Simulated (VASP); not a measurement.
Set up this calculation in VASP 6.6.1, as the native input.

* Task: relaxation of cell and atoms
* Functional: PBE
* Potentials or basis: VASP PAW PBE potentials, release 64 (Y_sv, Pb_d, F)
* Cutoff: 600 eV
* k mesh: 4 × 4 × 4
* Occupations: gaussian, width 0.1 eV
* Spin: no spin polarisation
* Dipole correction: no
* Further INCAR settings: ALGO = Fast; EDIFF = 1e-06; IBRION = 2; EDIFFG = -0.04; NSW = 90; ISIF = 3

The structure of Y2PbF2 lies in POSCAR:

```
Y2PbF2
1.0
    4.2108051100      0.0000000000      0.0000000000
    0.0000000000      4.2108051100      0.0000000000
    0.0000000000      0.0000000000      5.6581138500
Y Pb F
2 1 2
Direct
    0.5000000000      0.0000000000      0.5000000000
    0.0000000000      0.5000000000      0.5000000000
    0.0000000000      0.0000000000      0.0000000000
    0.5000000000      0.5000000000      0.7053193400
    0.5000000000      0.5000000000      0.2946806600
```

The cell was built by a generator and needn't be a form met in nature.

The cell isn't the ideal one: species swapped into the BaP2Pd2 type (P4/mmm, No. 123).

The input as run:

INCAR

```
  ALGO = Fast
  EDIFF = 1E-6
  EDIFFG = -0.04
  ENCUT = 600
  GGA = PE
  IBRION = 2
  ISIF = 3
  ISMEAR = 0
  LASPH = True
  LCHARG = False
  LREAL = False
  LWAVE = False
  NELM = 100
  NSW = 90
  PREC = Accurate
  SIGMA = 0.1
```

KPOINTS

```
k-points
0
Gamma
  4 4 4
```

Potentials or basis: VASP PAW PBE potentials, release 64 (Y_sv, Pb_d, F).

Command:

```console
$ cat potpaw_PBE.64/Y_sv/POTCAR potpaw_PBE.64/Pb_d/POTCAR potpaw_PBE.64/F/POTCAR > POTCAR
$ mpirun -np 1 vasp_std > vasp.out
```

Results of the run:

| Item | Value |
| --- | --- |
| Relaxed volume | 20.24 Å³/atom |
| Relaxed cell | a = 4.651 Å, b = 4.651 Å, c = 4.678 Å, α = 90.00°, β = 90.00°, γ = 90.00° |
| Space group after relaxing (to 0.05 Å) | P4/mmm (No. 123) |
| Energy gained by relaxing | 175.5 meV/atom |
| Ionic steps | 13 |
| Pressure after relaxing | -0.1 GPa |
| Largest force after relaxing | 0.034 eV/Å |
| Band gap on the k mesh | none (metal or under the smearing width) |

Caveat: the k mesh is coarse (spacing up to 0.37 Å⁻¹), so the values aren't converged.

Run time: 17 min on 1 thread of Intel(R) Xeon(R) Platinum 8488C (Sapphire Rapids) (shared host), peak memory 0.35 GiB.
